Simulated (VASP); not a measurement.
# Sr3Re (Fm-3m) in VASP: further runs

Sr3Re is run at these levels: PBE; tasks: single point, relaxation of cell and atoms.

Everything below comes from runs of VASP 6.6.1. Logs are shortened: lines on timing, memory, paths and dates and some standing lists are left out, and cuts for length are marked.

**1. The cell of the first run**

Symmetry: Fm-3m, No. 225, cubic system. The conventional cell has a = 7.983 Å, b = 7.983 Å, c = 7.983 Å, α = 90.00°, β = 90.00°, γ = 90.00°. Within 4.5 Å of Re (site symmetry m-3m) lie 14 Sr at 3.46 to 3.99 Å. Within 4.5 Å of Sr (site symmetry m-3m) lie 8 Sr at 3.46 Å and 6 Re at 3.99 Å. Sr (site symmetry -43m) has 10 Sr at 3.46 to 3.99 Å and 4 Re at 3.46 Å within 4.5 Å.

**2. Single point, PBE**

File INCAR:

```
SYSTEM = Sr3Re
ALGO = Normal
EDIFF = 1E-6
ENCUT = 520
GGA = PE
ISIF = 2
ISMEAR = 0
LASPH = .True.
LCHARG = .True.
LELF = .True.
LREAL = .False.
LVHAR = .True.
LWAVE = .False.
NBANDS = 26
NELM = 80
PREC = Accurate
SIGMA = 0.1
```

File KPOINTS:

```
k-points
0
Gamma
  8 8 8
  0 0 0
```

File POSCAR:

```
Sr3Re
1.0
   -3.9916021523      0.0000000000      3.9916021523
    0.0000000000      3.9916021523      3.9916021523
   -3.9916021523      3.9916021523      0.0000000000
Re Sr
1 3
Direct
    0.0000000000      0.0000000000      0.0000000000
    0.5000000000      0.5000000000      0.5000000000
    0.7500000000      0.7500000000      0.7500000000
    0.2500000000      0.2500000000      0.2500000000
```

Potentials or basis: VASP PAW PBE potentials, release 64 (Re, Sr_sv).

Run with:

```sh
$ cat potpaw_PBE.64/Re/POTCAR potpaw_PBE.64/Sr_sv/POTCAR > POTCAR
$ mpirun -np 1 vasp_std > vasp.out
```

OUTCAR:

```text
SYSTEM = Sr3Re
   EDIFF = 1E-6
   ENCUT = 520
   GGA = PE
   ISIF = 2
   ISMEAR = 0
   LASPH = .True.
   LREAL = .False.
   NELM = 80
   PREC = Accurate

 ion  position               nearest neighbor table
   1  0.000  0.000  0.000-   3 3.46   3 3.46   3 3.46   4 3.46   4 3.46   4 3.46   4 3.46   3 3.46
                             2 3.99   2 3.99   2 3.99   2 3.99   2 3.99   2 3.99
   2  0.500  0.500  0.500-   4 3.46   4 3.46   4 3.46   3 3.46   3 3.46   3 3.46   4 3.46   3 3.46
                             1 3.99   1 3.99   1 3.99   1 3.99   1 3.99   1 3.99
   3  0.750  0.750  0.750-   2 3.46   2 3.46   2 3.46   1 3.46   1 3.46   1 3.46   2 3.46   1 3.46
                             4 3.99   4 3.99   4 3.99   4 3.99   4 3.99   4 3.99
   4  0.250  0.250  0.250-   1 3.46   1 3.46   1 3.46   2 3.46   2 3.46   2 3.46   2 3.46   1 3.46
                             3 3.99   3 3.99   3 3.99   3 3.99   3 3.99   3 3.99

  LATTYP: Found a face centered cubic cell.
 ALAT       =     7.9832043046

  Lattice vectors:

 A1 = (  -3.9916021523,   0.0000000000,   3.9916021523)
 A2 = (   0.0000000000,   3.9916021523,   3.9916021523)
 A3 = (  -3.9916021523,   3.9916021523,   0.0000000000)

Analysis of symmetry for initial positions (statically):
=====================================================================
 Subroutine PRICEL returns:
 Original cell was already a primitive cell.

 Routine SETGRP: Setting up the symmetry group for a
 face centered cubic supercell.

 Subroutine GETGRP returns: Found 48 space group operations
 (whereof 48 operations were pure point group operations)
 out of a pool of 48 trial point group operations.

The static configuration has the point symmetry O_h .

Analysis of symmetry for dynamics (positions and initial velocities):
=====================================================================
 Subroutine PRICEL returns:
 Original cell was already a primitive cell.

 Routine SETGRP: Setting up the symmetry group for a
 face centered cubic supercell.

 Subroutine GETGRP returns: Found 48 space group operations
 (whereof 48 operations were pure point group operations)
 out of a pool of 48 trial point group operations.

The dynamic configuration has the point symmetry O_h .

 Subroutine INISYM returns: Found 48 space group operations
 (whereof 48 operations are pure point group operations),
 and found     1 'primitive' translations

----------------------------------------------------------------------------------------

                                     Primitive cell

  volume of cell :     127.1955

  direct lattice vectors                    reciprocal lattice vectors
    -3.991602152  0.000000000  3.991602152    -0.125262985 -0.125262985  0.125262985
     0.000000000  3.991602152  3.991602152     0.125262985  0.125262985  0.125262985
    -3.991602152  3.991602152  0.000000000    -0.125262985  0.125262985 -0.125262985

  length of vectors
     5.644977899  5.644977899  5.644977899     0.216961854  0.216961854  0.216961854

  position of ions in fractional coordinates (direct lattice)
     0.000000000  0.000000000  0.000000000
     0.500000000  0.500000000  0.500000000
     0.750000000  0.750000000  0.750000000
     0.250000000  0.250000000  0.250000000

  ion indices of the primitive-cell ions
   primitive index   ion index
                 1           1
                 2           2
                 3           3
                 4           4

----------------------------------------------------------------------------------------

 KPOINTS: k-points

Automatic generation of k-mesh.
 Grid dimensions read from file:
 generate k-points for:    8    8    8

 Generating k-lattice:

  Cartesian coordinates                     Fractional coordinates (reciprocal lattice)
    -0.015657873 -0.015657873  0.015657873     0.125000000  0.000000000  0.000000000
     0.015657873  0.015657873  0.015657873     0.000000000  0.125000000  0.000000000
    -0.015657873  0.015657873 -0.015657873     0.000000000  0.000000000  0.125000000

  Length of vectors
     0.027120232  0.027120232  0.027120232

  Shift w.r.t. Gamma in fractional coordinates (k-lattice)
     0.000000000  0.000000000  0.000000000

 Subroutine IBZKPT returns following result:
 ===========================================

 Found     29 irreducible k-points:

 Following reciprocal coordinates:
            Coordinates               Weight
  0.000000  0.000000  0.000000      1.000000
  0.125000  0.000000  0.000000      8.000000
  0.250000  0.000000  0.000000      8.000000
  0.375000  0.000000  0.000000      8.000000
  0.500000  0.000000  0.000000      4.000000
  0.125000  0.125000  0.000000      6.000000
[... 16 lines left out ...]
  0.500000  0.250000  0.125000     48.000000
 -0.375000  0.250000  0.125000     24.000000
 [... further k-points ...]
   k-points           NKPTS =     29   k-points in BZ     NKDIM =     29   number of bands    NBANDS=     26
   number of dos      NEDOS =    301   number of ions     NIONS =      4
   total plane-waves  NPLWV =  74088
   dimension x,y,z NGX =    42 NGY =   42 NGZ =   42
   dimension x,y,z NGXF=    84 NGYF=   84 NGZF=   84
   ions per type =               1   3
   NGX,Y,Z   is equivalent  to a cutoff of  12.37, 12.37, 12.37 a.u.
   NGXF,Y,Z  is equivalent  to a cutoff of  24.74, 24.74, 24.74 a.u.
 SYSTEM =  Sr3Re
   PREC   = accura    normal or accurate (medium, high low for compatibility)
   ISTART =      0    job   : 0-new  1-cont  2-samecut
   ICHARG =      2    charge: 1-file 2-atom 10-const
   ISPIN  =      1    spin polarized calculation?
   LNONCOLLINEAR =      F non collinear calculations
   LSORBIT =      F    spin-orbit coupling
   LASPH  =      T    aspherical Exc in radial PAW
   ENCUT  =  520.0 eV  38.22 Ry    6.18 a.u.  10.50 10.50 10.50*2*pi/ulx,y,z
   NELM   =     80;   NELMIN=  2; NELMDL= -5     # of ELM steps
   EDIFF  = 0.1E-05   stopping-criterion for ELM
   LREAL  =      F    real-space projection
   EDIFFG = 0.1E-04   stopping-criterion for IOM
   NSW    =      0    number of steps for IOM
   IBRION =     -1    ionic relax: 0-MD 1-quasi-New 2-CG
   NFREE  =      0    steps in history (QN), initial steepest desc. (CG)
   ISIF   =      2    stress and relaxation
   ISYM   =      2    0-nonsym 1-usesym 2-fastsym
   POTIM  = 0.5000    time-step for ionic-motion
   TEBEG  =    0.0;   TEEND  =   0.0 temperature during run
   PSTRESS=    0.0 pullay stress
   NELECT =      37.0000    total number of electrons
   NUPDOWN=      -1.0000    fix difference up-down
   EMIN   =  10.00;   EMAX   =-10.00  energy-range for DOS
   EFERMI =   0.00;   METHOD = LEGACY
   ISMEAR =     0;   SIGMA  =   0.10  broadening in eV -4-tet -1-fermi 0-gaus
   EFERMI_NEDOS =   21; number of points for ismear=-14 and -15
   IALGO  =     38    algorithm
   IMIX   =      4    mixing-type and parameters
     AMIX     =   0.40;   BMIX     =  1.00
     AMIX_MAG =   1.60;   BMIX_MAG =  1.00
  volume/ion in A,a.u.               =      31.80       214.59
  Fermi-wavevector in a.u.,A,eV,Ry     =   1.084721  2.049826 16.008890  1.176620
  Thomas-Fermi vector in A             =   2.220818
   LORBIT       =      0    0 simple, 1 ext, 2 COOP (PROOUT), +10 PAW based schemes
   GGA     = PE    functional components
   LHFCALC =     F    Hartree Fock is set to
   AEXX    =    0.0000 exact exchange contribution
   IVDW    =     0    specifies the selected vdW correction
   LEPSILON=     F    determine dielectric tensor
   LRPA    =     F    only Hartree local field effects (RPA)
 non-spin polarized calculation
 Gauss-broadening in eV      SIGMA  =   0.10
  energy-cutoff  :      520.00
  volume of cell :      127.20
 maximum number of plane-waves:      3479
 NGX is ok and might be reduce to    42
   NGX = 21   NGY = 21   NGZ = 21

 number of electron      36.9999999 magnetization

 Free energy of the ion-electron system (eV)
  ---------------------------------------------------
  ext. energy  EPLUGINS =         0.00000000
  ---------------------------------------------------
  free energy    TOTEN  =       -13.31404814 eV

  energy without entropy =      -13.28130861  energy(sigma->0) =      -13.29767838

 E-fermi :   2.9726     XC(G=0):  -9.3130

 val. band max:        2.9602030274   @ k =  -0.3750   0.5000   0.1250
 cond. band min:       2.9796504471   @ k =   0.5000   0.2500   0.1250
 fundamental gap:      0.0194474197
 Fermi energy:         2.9726056381

 k-point     1 :       0.0000    0.0000    0.0000
  band No.  band energies     occupation
      1     -33.0845      2.00000
      2     -32.1568      2.00000
      3     -32.1283      2.00000
      4     -15.2085      2.00000
      5     -15.2085      2.00000
      6     -15.2085      2.00000
[... 18 lines left out ...]
     25       5.5631      0.00000
     26       5.5641      0.00000

 k-point     2 :       0.1250    0.0000    0.0000
  band No.  band energies     occupation
      1     -33.0835      2.00000
      2     -32.1564      2.00000
      3     -32.1298      2.00000
      4     -15.2143      2.00000
      5     -15.2143      2.00000
      6     -15.2125      2.00000
[... 18 lines left out ...]
     25       5.6586      0.00000
     26       5.6586      0.00000

 k-point     3 :       0.2500    0.0000    0.0000
  band No.  band energies     occupation
      1     -33.0812      2.00000
      2     -32.1549      2.00000
      3     -32.1339      2.00000
      4     -15.2279      2.00000
      5     -15.2279      2.00000
      6     -15.2185      2.00000
[... 18 lines left out ...]
     25       5.9306      0.00000
     26       5.9329      0.00000

 k-point     4 :       0.3750    0.0000    0.0000
  band No.  band energies     occupation
      1     -33.0788      2.00000
      2     -32.1517      2.00000
      3     -32.1398      2.00000
      4     -15.2409      2.00000
      5     -15.2409      2.00000
      6     -15.2202      2.00000
[... 18 lines left out ...]
     25       6.2445      0.00000
     26       6.2568      0.00000

 k-point     5 :       0.5000    0.0000    0.0000
  band No.  band energies     occupation
      1     -33.0778      2.00000
      2     -32.1478      2.00000
      3     -32.1448      2.00000
      4     -15.2461      2.00000
      5     -15.2461      2.00000
      6     -15.2198      2.00000
[... 18 lines left out ...]
     25       6.3998      0.00000
     26       6.4768      0.00000

 k-point     6 :       0.1250    0.1250    0.0000
  band No.  band energies     occupation
      1     -33.0832      2.00000
      2     -32.1564      2.00000
      3     -32.1302      2.00000
      4     -15.2220      2.00000
      5     -15.2220      2.00000
      6     -15.2025      2.00000
[... 427 lines left out ...]
 k-point    21 :       0.5000    0.5000    0.0000
  band No.  band energies     occupation
      1     -33.0757      2.00000
      2     -32.1540      2.00000
      3     -32.1410      2.00000
      4     -15.2946      2.00000
      5     -15.2946      2.00000
      6     -15.1539      2.00000
[... 18 lines left out ...]
     25       5.2195      0.00000
     26       5.2195      0.00000

 k-point    22 :       0.3750    0.2500    0.1250
  band No.  band energies     occupation
      1     -33.0794      2.00000
      2     -32.1542      2.00000
      3     -32.1366      2.00000
      4     -15.2506      2.00000
      5     -15.2470      2.00000
      6     -15.2015      2.00000
[... 18 lines left out ...]
     25       5.8065      0.00000
     26       5.9079      0.00000

 k-point    23 :       0.5000    0.2500    0.1250
  band No.  band energies     occupation
      1     -33.0775      2.00000
      2     -32.1514      2.00000
      3     -32.1415      2.00000
      4     -15.2646      2.00000
      5     -15.2443      2.00000
      6     -15.2124      2.00000
[... 18 lines left out ...]
     25       5.9725      0.00000
     26       6.2354      0.00000

 k-point    24 :      -0.3750    0.2500    0.1250
  band No.  band energies     occupation
      1     -33.0767      2.00000
      2     -32.1476      2.00000
      3     -32.1462      2.00000
      4     -15.2702      2.00000
      5     -15.2350      2.00000
      6     -15.2246      2.00000
[... 18 lines left out ...]
     25       6.0283      0.00000
     26       6.4406      0.00000

 [... further k-points ...]
[... 5 lines left out ...]
  --------------------------------------------------------------------------------------
  -------------------------------------------------------------------------------------
  Total        0.0346868      0.0346868      0.0346868      0.0000000      0.0000000      0.0000000
  in kB        0.4369213      0.4369213      0.4369213      0.0000000      0.0000000      0.0000000
  external PRESSURE =       0.4369213 kB  Pullay stress =       0.0000000 kB

 VOLUME and BASIS-vectors are now :
 -----------------------------------------------------------------------------
  energy-cutoff  :      520.00
  volume of cell :      127.20
      direct lattice vectors                 reciprocal lattice vectors
    -3.991602152  0.000000000  3.991602152    -0.125262985 -0.125262985  0.125262985
     0.000000000  3.991602152  3.991602152     0.125262985  0.125262985  0.125262985
    -3.991602152  3.991602152  0.000000000    -0.125262985  0.125262985 -0.125262985

 POSITION                                       TOTAL-FORCE (eV/Angst)
 -----------------------------------------------------------------------------------
      0.00000      0.00000      0.00000        -0.000000     -0.000000     -0.000000
     -3.99160      3.99160      3.99160        -0.000000     -0.000000     -0.000000
     -5.98740      5.98740      5.98740        -0.000000     -0.000000      0.000000
     -1.99580      1.99580      1.99580         0.000000      0.000000     -0.000000
 -----------------------------------------------------------------------------------
    total drift:                                0.000000     -0.000000      0.000000

  FREE ENERGIE OF THE ION-ELECTRON SYSTEM (eV)
  ---------------------------------------------------
  free  energy   TOTEN  =       -13.3140481432 eV

  energy  without entropy=      -13.2813086097  energy(sigma->0) =      -13.29767838
```

Run time: 73 s. Hardware: 1 thread of Intel Xeon 6975P-C (Granite Rapids), shared host; peak memory 0.29 GiB.

Results:

```yaml
Free_energy: -13.3140 eV
Pressure: 0.0 GPa
Band_gap_on_the_k_mesh: zero (an odd number of electrons rules out a gap without spin polarisation)
```

Caveat: spin-orbit coupling is left out, which moves the levels of the heavy elements.

(Part 1 of 2 ends here.)
